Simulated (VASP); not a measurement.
# Ir3Rh (Fm-3m) in VASP: notebook

The runs below take Ir3Rh through single point, with PBEsol.

Program: VASP 6.6.1. These are calculated values, not measurements. Logs are shortened: lines on timing, memory, paths and dates and some standing lists are left out, and cuts for length are marked.

## (1) The cell of the first run

It takes space group Fm-3m (No. 225, cubic). The conventional cell has a = 6.089 Å, b = 6.089 Å, c = 6.089 Å, α = 90.00°, β = 90.00°, γ = 90.00°. Rh (site symmetry m-3m) has 14 Ir at 2.64 to 3.04 Å within 3.5 Å. Ir (site symmetry m-3m) has 8 Ir at 2.64 Å and 6 Rh at 3.04 Å within 3.5 Å. Ir (site symmetry -43m) has 4 Rh at 2.64 Å and 10 Ir at 2.64 to 3.04 Å within 3.5 Å.

## (2) Single point, PBEsol

Contents of INCAR:

```
PREC = Accurate
ENCUT = 500
EDIFF = 1E-6
ISMEAR = -1
SIGMA = 0.1
LREAL = False
LASPH = True
NELM = 120
ALGO = Normal
ISIF = 2
LWAVE = False
LCHARG = False
GGA = PS
NBANDS = 29
GGA_COMPAT = False
```

Contents of KPOINTS:

```
regular mesh
0
Gamma
  6 6 6
```

Contents of POSCAR:

```
Ir3Rh
1.0
    0.0000000000      3.0442863391      3.0442863391
    3.0442863391      0.0000000000      3.0442863391
    3.0442863391      3.0442863391      0.0000000000
Rh Ir
1 3
Direct
    0.0000000000      0.0000000000      0.0000000000
    0.5000000000      0.5000000000      0.5000000000
    0.2500000000      0.2500000000      0.2500000000
    0.7500000000      0.7500000000      0.7500000000
```

Potentials or basis: VASP PAW PBE potentials, release 64 (Rh_pv, Ir).

On the command line:

```bash
$ cat potpaw_PBE.64/Rh_pv/POTCAR potpaw_PBE.64/Ir/POTCAR > POTCAR
$ mpirun -np 1 vasp_std > vasp.out
```

OUTCAR:

```text
PREC = Accurate
   ENCUT = 500
   EDIFF = 1E-6
   ISMEAR = -1
   LREAL = False
   LASPH = True
   NELM = 120
   ISIF = 2
   GGA = PS

 ion  position               nearest neighbor table
   1  0.000  0.000  0.000-   4 2.64   4 2.64   4 2.64   3 2.64   3 2.64   3 2.64   4 2.64   3 2.64
                             2 3.04   2 3.04   2 3.04   2 3.04   2 3.04   2 3.04
   2  0.500  0.500  0.500-   3 2.64   3 2.64   3 2.64   4 2.64   4 2.64   4 2.64   4 2.64   3 2.64
                             1 3.04   1 3.04   1 3.04   1 3.04   1 3.04   1 3.04
   3  0.250  0.250  0.250-   1 2.64   1 2.64   1 2.64   2 2.64   2 2.64   2 2.64   2 2.64   1 2.64
                             4 3.04   4 3.04   4 3.04   4 3.04   4 3.04   4 3.04
   4  0.750  0.750  0.750-   2 2.64   2 2.64   2 2.64   1 2.64   1 2.64   1 2.64   2 2.64   1 2.64
                             3 3.04   3 3.04   3 3.04   3 3.04   3 3.04   3 3.04

  LATTYP: Found a face centered cubic cell.
 ALAT       =     6.0885726782

  Lattice vectors:

 A1 = (   0.0000000000,   3.0442863391,   3.0442863391)
 A2 = (   3.0442863391,   0.0000000000,   3.0442863391)
 A3 = (   3.0442863391,   3.0442863391,   0.0000000000)

Analysis of symmetry for initial positions (statically):
=====================================================================
 Subroutine PRICEL returns:
 Original cell was already a primitive cell.

 Routine SETGRP: Setting up the symmetry group for a
 face centered cubic supercell.

 Subroutine GETGRP returns: Found 48 space group operations
 (whereof 48 operations were pure point group operations)
 out of a pool of 48 trial point group operations.

The static configuration has the point symmetry O_h .

Analysis of symmetry for dynamics (positions and initial velocities):
=====================================================================
 Subroutine PRICEL returns:
 Original cell was already a primitive cell.

 Routine SETGRP: Setting up the symmetry group for a
 face centered cubic supercell.

 Subroutine GETGRP returns: Found 48 space group operations
 (whereof 48 operations were pure point group operations)
 out of a pool of 48 trial point group operations.

The dynamic configuration has the point symmetry O_h .

 Subroutine INISYM returns: Found 48 space group operations
 (whereof 48 operations are pure point group operations),
 and found     1 'primitive' translations

----------------------------------------------------------------------------------------

                                     Primitive cell

  volume of cell :      56.4269

  direct lattice vectors                    reciprocal lattice vectors
     0.000000000  3.044286339  3.044286339    -0.164242106  0.164242106  0.164242106
     3.044286339  0.000000000  3.044286339     0.164242106 -0.164242106  0.164242106
     3.044286339  3.044286339  0.000000000     0.164242106  0.164242106 -0.164242106

  length of vectors
     4.305271029  4.305271029  4.305271029     0.284475673  0.284475673  0.284475673

  position of ions in fractional coordinates (direct lattice)
     0.000000000  0.000000000  0.000000000
     0.500000000  0.500000000  0.500000000
     0.250000000  0.250000000  0.250000000
     0.750000000  0.750000000  0.750000000

  ion indices of the primitive-cell ions
   primitive index   ion index
                 1           1
                 2           2
                 3           3
                 4           4

----------------------------------------------------------------------------------------

 KPOINTS: regular mesh

Automatic generation of k-mesh.
 Grid dimensions read from file:
 generate k-points for:    6    6    6

 Generating k-lattice:

  Cartesian coordinates                     Fractional coordinates (reciprocal lattice)
    -0.027373684  0.027373684  0.027373684     0.166666667  0.000000000  0.000000000
     0.027373684 -0.027373684  0.027373684     0.000000000  0.166666667  0.000000000
     0.027373684  0.027373684 -0.027373684     0.000000000  0.000000000  0.166666667

  Length of vectors
     0.047412612  0.047412612  0.047412612

  Shift w.r.t. Gamma in fractional coordinates (k-lattice)
     0.000000000  0.000000000  0.000000000

 Subroutine IBZKPT returns following result:
 ===========================================

 Found     16 irreducible k-points:

 Following reciprocal coordinates:
            Coordinates               Weight
  0.000000  0.000000  0.000000      1.000000
  0.166667  0.000000  0.000000      8.000000
  0.333333  0.000000  0.000000      8.000000
  0.500000  0.000000  0.000000      4.000000
  0.166667  0.166667  0.000000      6.000000
  0.333333  0.166667  0.000000     24.000000
[... 8 lines left out ...]
 -0.333333  0.333333  0.166667     24.000000
 -0.333333  0.500000  0.166667     12.000000
   k-points           NKPTS =     16   k-points in BZ     NKDIM =     16   number of bands    NBANDS=     29
   number of dos      NEDOS =    301   number of ions     NIONS =      4
   total plane-waves  NPLWV =  32768
   dimension x,y,z NGX =    32 NGY =   32 NGZ =   32
   dimension x,y,z NGXF=    64 NGYF=   64 NGZF=   64
   ions per type =               1   3
   NGX,Y,Z   is equivalent  to a cutoff of  12.36, 12.36, 12.36 a.u.
   NGXF,Y,Z  is equivalent  to a cutoff of  24.71, 24.71, 24.71 a.u.
 SYSTEM =  unknown system
   PREC   = accura    normal or accurate (medium, high low for compatibility)
   ISTART =      0    job   : 0-new  1-cont  2-samecut
   ICHARG =      2    charge: 1-file 2-atom 10-const
   ISPIN  =      1    spin polarized calculation?
   LNONCOLLINEAR =      F non collinear calculations
   LSORBIT =      F    spin-orbit coupling
   LASPH  =      T    aspherical Exc in radial PAW
   ENCUT  =  500.0 eV  36.75 Ry    6.06 a.u.   7.85  7.85  7.85*2*pi/ulx,y,z
   NELM   =    120;   NELMIN=  2; NELMDL= -5     # of ELM steps
   EDIFF  = 0.1E-05   stopping-criterion for ELM
   LREAL  =      F    real-space projection
   EDIFFG = 0.1E-04   stopping-criterion for IOM
   NSW    =      0    number of steps for IOM
   IBRION =     -1    ionic relax: 0-MD 1-quasi-New 2-CG
   NFREE  =      0    steps in history (QN), initial steepest desc. (CG)
   ISIF   =      2    stress and relaxation
   ISYM   =      2    0-nonsym 1-usesym 2-fastsym
   POTIM  = 0.5000    time-step for ionic-motion
   TEBEG  =    0.0;   TEEND  =   0.0 temperature during run
   PSTRESS=    0.0 pullay stress
   NELECT =      42.0000    total number of electrons
   NUPDOWN=      -1.0000    fix difference up-down
   EMIN   =  10.00;   EMAX   =-10.00  energy-range for DOS
   EFERMI =   0.00;   METHOD = LEGACY
   ISMEAR =    -1;   SIGMA  =   0.10  broadening in eV -4-tet -1-fermi 0-gaus
   EFERMI_NEDOS =   21; number of points for ismear=-14 and -15
   IALGO  =     38    algorithm
   IMIX   =      4    mixing-type and parameters
     AMIX     =   0.40;   BMIX     =  1.00
     AMIX_MAG =   1.60;   BMIX_MAG =  1.00
  volume/ion in A,a.u.               =      14.11        95.20
  Fermi-wavevector in a.u.,A,eV,Ry     =   1.483642  2.803677 29.949054  2.201193
  Thomas-Fermi vector in A             =   2.597278
   LORBIT       =      0    0 simple, 1 ext, 2 COOP (PROOUT), +10 PAW based schemes
   GGA     = PS    functional components
   LHFCALC =     F    Hartree Fock is set to
   AEXX    =    0.0000 exact exchange contribution
   IVDW    =     0    specifies the selected vdW correction
   LEPSILON=     F    determine dielectric tensor
   LRPA    =     F    only Hartree local field effects (RPA)
 non-spin polarized calculation
  energy-cutoff  :      500.00
  volume of cell :       56.43
 maximum number of plane-waves:      1459
   NGX = 15   NGY = 15   NGZ = 15

 number of electron      42.0000009 magnetization

 Free energy of the ion-electron system (eV)
  ---------------------------------------------------
  ext. energy  EPLUGINS =         0.00000000
  ---------------------------------------------------
  free energy    TOTEN  =       -35.42542861 eV

  energy without entropy =      -35.11279813  energy(sigma->0) =      -35.26911337

 E-fermi :  10.3187     XC(G=0): -14.0906

 val. band max:       10.3086807097   @ k =   0.5000   0.3333   0.0000
 cond. band min:      10.3204557442   @ k =   0.5000   0.3333   0.1667
 fundamental gap:      0.0117750344
 Fermi energy:        10.3186896865

 k-point     1 :       0.0000    0.0000    0.0000
  band No.  band energies     occupation
      1     -36.0758      2.00000
      2     -36.0758      2.00000
      3     -36.0758      2.00000
      4       0.0989      2.00000
      5       3.3351      2.00000
      6       3.3351      2.00000
[... 21 lines left out ...]
     28      18.6450      0.00000
     29      18.6450      0.00000

 k-point     2 :       0.1667    0.0000    0.0000
  band No.  band energies     occupation
      1     -36.0763      2.00000
      2     -36.0757      2.00000
      3     -36.0757      2.00000
      4       0.5644      2.00000
      5       3.6302      2.00000
      6       3.6302      2.00000
[... 21 lines left out ...]
     28      18.8938      0.00000
     29      18.8938      0.00000

 k-point     3 :       0.3333    0.0000    0.0000
  band No.  band energies     occupation
      1     -36.0773      2.00000
      2     -36.0754      2.00000
      3     -36.0754      2.00000
      4       1.8029      2.00000
      5       4.4258      2.00000
      6       4.4258      2.00000
[... 21 lines left out ...]
     28      19.0290      0.00000
     29      19.0290      0.00000

 k-point     4 :       0.5000    0.0000    0.0000
  band No.  band energies     occupation
      1     -36.0777      2.00000
      2     -36.0752      2.00000
      3     -36.0752      2.00000
      4       3.1432      2.00000
      5       3.8983      2.00000
      6       5.1776      2.00000
[... 21 lines left out ...]
     28      19.0599      0.00000
     29      19.0599      0.00000

 k-point     5 :       0.1667    0.1667    0.0000
  band No.  band energies     occupation
      1     -36.0769      2.00000
      2     -36.0754      2.00000
      3     -36.0754      2.00000
      4       0.7201      2.00000
      5       3.6559      2.00000
      6       3.7803      2.00000
[... 21 lines left out ...]
     28      17.7631      0.00000
     29      18.1710      0.00000
[... 254 lines left out ...]
     28      18.1561      0.00000
     29      19.6066      0.00000

 k-point    14 :       0.5000    0.3333    0.1667
  band No.  band energies     occupation
      1     -36.0777      2.00000
      2     -36.0754      2.00000
      3     -36.0748      2.00000
      4       2.6071      2.00000
      5       3.7352      2.00000
      6       3.9166      2.00000
[... 21 lines left out ...]
     28      19.4468      0.00000
     29      20.3745      0.00000

 k-point    15 :      -0.3333    0.3333    0.1667
  band No.  band energies     occupation
      1     -36.0769      2.00000
      2     -36.0763      2.00000
      3     -36.0746      2.00000
      4       3.2373      2.00000
      5       3.5258      2.00000
      6       4.0032      2.00000
[... 21 lines left out ...]
     28      20.2654      0.00000
     29      20.5295      0.00000

 k-point    16 :      -0.3333    0.5000    0.1667
  band No.  band energies     occupation
      1     -36.0779      2.00000
      2     -36.0754      2.00000
      3     -36.0743      2.00000
      4       3.2054      2.00000
      5       3.3504      2.00000
      6       3.8306      2.00000
[... 21 lines left out ...]
     28      19.7734      0.00000
     29      20.8500      0.00000

------------------------ aborting loop because EDIFF is reached ----------------------------------------

  FORCE on cell =-STRESS in cart. coord.  units (eV):
  Direction    XX          YY          ZZ          XY          YZ          ZX
  --------------------------------------------------------------------------------------
  -------------------------------------------------------------------------------------
  Total        2.6762504      2.6762504      2.6762504     -0.0000000      0.0000000      0.0000000
  in kB       75.9890185     75.9890185     75.9890185     -0.0000000      0.0000000      0.0000000
  external PRESSURE =      75.9890185 kB  Pullay stress =       0.0000000 kB

 VOLUME and BASIS-vectors are now :
 -----------------------------------------------------------------------------
  energy-cutoff  :      500.00
  volume of cell :       56.43
      direct lattice vectors                 reciprocal lattice vectors
     0.000000000  3.044286339  3.044286339    -0.164242106  0.164242106  0.164242106
     3.044286339  0.000000000  3.044286339     0.164242106 -0.164242106  0.164242106
     3.044286339  3.044286339  0.000000000     0.164242106  0.164242106 -0.164242106

 POSITION                                       TOTAL-FORCE (eV/Angst)
 -----------------------------------------------------------------------------------
      0.00000      0.00000      0.00000        -0.000000     -0.000000     -0.000000
      3.04429      3.04429      3.04429        -0.000000     -0.000000     -0.000000
      1.52214      1.52214      1.52214         0.000000      0.000000      0.000000
      4.56643      4.56643      4.56643        -0.000000     -0.000000     -0.000000
 -----------------------------------------------------------------------------------
    total drift:                                0.000000     -0.000000      0.000000

  FREE ENERGIE OF THE ION-ELECTRON SYSTEM (eV)
  ---------------------------------------------------
  free  energy   TOTEN  =       -35.4254286060 eV

  energy  without entropy=      -35.1127981255  energy(sigma->0) =      -35.26911337
```

Run time: 28 s. Hardware: 1 thread of Intel Xeon Platinum 8375C at 2.90GHz (Ice Lake), shared host; peak memory 0.18 GiB.

Results:

| Item | Value |
| --- | --- |
| Free energy | -35.4254 eV |
| Pressure | 7.6 GPa |
| Band gap on the k mesh | zero (bands 21 and 22 overlap by 0.33 eV) |

Caveat: the cell is squeezed below the rest volume of this level; the PAW data sets were made with another functional, which shifts forces and pressure a little; spin-orbit coupling is left out, which moves the levels of the heavy elements.

## (3) Single point, PBEsol

This run uses another cell than the first one, of 14.39 Å³/atom.

Contents of INCAR:

```
PREC = Accurate ; ENCUT = 500
EDIFF = 1E-6 ; ISMEAR = -1
SIGMA = 0.1 ; LREAL = F
LASPH = T ; NELM = 120
ALGO = Normal ; ISIF = 2
LWAVE = F ; LCHARG = F
GGA = PS ; NBANDS = 29
GGA_COMPAT = F
```

Contents of KPOINTS:

```
Automatic mesh
0
Gamma
  6 6 6
```

Contents of POSCAR:

```
Ir3Rh
1.0
    0.0000000000      3.0648564653      3.0648564653
    3.0648564653      0.0000000000      3.0648564653
    3.0648564653      3.0648564653      0.0000000000
Rh Ir
1 3
Direct
    0.0000000000      0.0000000000      0.0000000000
    0.5000000000      0.5000000000      0.5000000000
    0.2500000000      0.2500000000      0.2500000000
    0.7500000000      0.7500000000      0.7500000000
```

Potentials or basis: VASP PAW PBE potentials, release 64 (Rh_pv, Ir).

On the command line:

```bash
$ cat potpaw_PBE.64/Rh_pv/POTCAR potpaw_PBE.64/Ir/POTCAR > POTCAR
$ mpirun -np 1 vasp_std > vasp.out
```

Run time: 26 s. Hardware: 1 thread of Intel Xeon Platinum 8375C at 2.90GHz (Ice Lake), shared host; peak memory 0.18 GiB.

The run converged. Its results:

- Free energy: -35.4551 eV
- Pressure: 0.6 GPa
- Band gap on the k mesh: zero (bands 21 and 22 overlap by 0.32 eV)

Levels at points of the mesh, in eV from the Fermi level:
```csv
k point,band 18,band 19,band 20,band 21,band 22,band 23
"(0.00, 0.00, 0.00)",-0.04,-0.04,0.14,0.14,1.41,1.41
"(0.50, 0.00, 0.00)",-0.48,-0.48,-0.12,-0.12,0.12,0.12
"(0.50, 0.50, 0.00)",-0.67,-0.67,-0.15,0.04,0.20,0.20
```

Caveat: the PAW data sets were made with another functional, which shifts forces and pressure a little; spin-orbit coupling is left out, which moves the levels of the heavy elements.

## (4) Single point, PBEsol

This run uses another cell than the first one, of 14.39 Å³/atom.

Contents of INCAR:

```
SYSTEM = Ir3Rh
ALGO = Normal
EDIFF = 1E-6
ENCUT = 500
GGA = PS
GGA_COMPAT = .False.
ISIF = 2
ISMEAR = -1
LASPH = .True.
LCHARG = .False.
LREAL = .False.
LWAVE = .False.
NBANDS = 29
NELM = 120
PREC = Accurate
SIGMA = 0.1
```

Contents of KPOINTS:

```
k-points
0
Gamma
  6 6 6
  0 0 0
```

POSCAR is that of step 3.

On the command line:

```bash
$ cat potpaw_PBE.64/Rh_pv/POTCAR potpaw_PBE.64/Ir/POTCAR > POTCAR
$ mpirun -np 1 vasp_std > vasp.out
```

Wall time 28 s (1 thread of Intel Xeon Platinum 8375C at 2.90GHz (Ice Lake), shared host); peak memory 0.18 GiB.

It converged, with:

| Quantity | Value |
| --- | --- |
| Free energy | -35.4551 eV |
| Pressure | 0.6 GPa |
| Band gap on the k mesh | zero (bands 21 and 22 overlap by 0.32 eV) |

Levels at points of the mesh, in eV from the Fermi level:
```csv
k point,band 16,band 17,band 18,band 19,band 20,band 21,band 22,band 23,band 24,band 25
"(0.00, 0.00, 0.00)",-0.54,-0.54,-0.04,-0.04,0.14,0.14,1.41,1.41,1.41,5.77
"(0.50, 0.00, 0.00)",-0.60,-0.60,-0.48,-0.48,-0.12,-0.12,0.12,0.12,0.66,0.99
"(0.50, 0.50, 0.00)",-1.34,-1.26,-0.67,-0.67,-0.15,0.04,0.20,0.20,0.81,0.87
```

Caveat: the PAW data sets were made with another functional, which shifts forces and pressure a little; spin-orbit coupling is left out, which moves the levels of the heavy elements.

(Continued in part 2 of 2.)
